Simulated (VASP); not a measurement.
# TaMoSeS3 (an interface model): single point with PBEsol

TaMoSeS3 (an interface model):

```
CELL_PARAMETERS angstrom
3.23560 0.00000 0.00000
-1.61780 2.80211 0.00000
0.00000 0.00000 24.52000
ATOMIC_POSITIONS crystal
S 0.66667 0.33333 0.31577
S 0.66667 0.33333 0.44433
S 0.00000 0.00000 0.55348
Ta 0.33333 0.66667 0.38036
Mo 0.33333 0.66667 0.61480
Se 0.00000 0.00000 0.68352
```

The cell was built by a generator and needn't be a form met in nature.

```
Program                : VASP 6.6.1
Task                   : single point
Functional             : PBEsol
Potentials or basis    : VASP PAW PBE potentials, release 64 (S, Ta_pv, Mo_sv, Se)
Cutoff                 : 520 eV
k mesh                 : 12 × 12 × 1
Occupations            : gaussian, width 0.04 eV
Spin                   : no spin polarisation
Dipole correction      : yes
Further INCAR settings : ALGO = Fast; EDIFF = 1e-07; NBANDS = 34
```

| Item | Value |
| --- | --- |
| Largest force | 0.107 eV/Å |
| Band gap on the k mesh | none (metal or under the smearing width) |

Forces in eV/Å, atoms in the order of the input:
```
S    0.000  0.000 -0.072
S    0.000  0.000 -0.002
S    0.000  0.000  0.000
Ta   0.000  0.000 -0.044
Mo   0.000  0.000  0.012
Se   0.000  0.000  0.107
```

Levels at points of the mesh, in eV from the Fermi level:
```tsv
k point	band 20	band 21	band 22	band 23	band 24	band 25	band 26	band 27	band 28	band 29
(0.00, 0.00, 0.00)	-1.71	-1.50	-1.04	-1.04	-0.11	1.28	2.38	2.38	2.79	2.79
(0.50, 0.00, 0.00)	-2.52	-1.64	-1.27	-0.97	-0.96	-0.25	1.67	2.13	3.20	3.81
```

Wall time 2.1 min on 1 thread of Intel(R) Xeon(R) 6975P-C (Granite Rapids) (shared host), peak memory 0.43 GiB.

Caveat: the PAW data sets were made with another functional, which shifts forces and pressure a little. Spin-orbit coupling is left out, which matters for the levels of Ta.
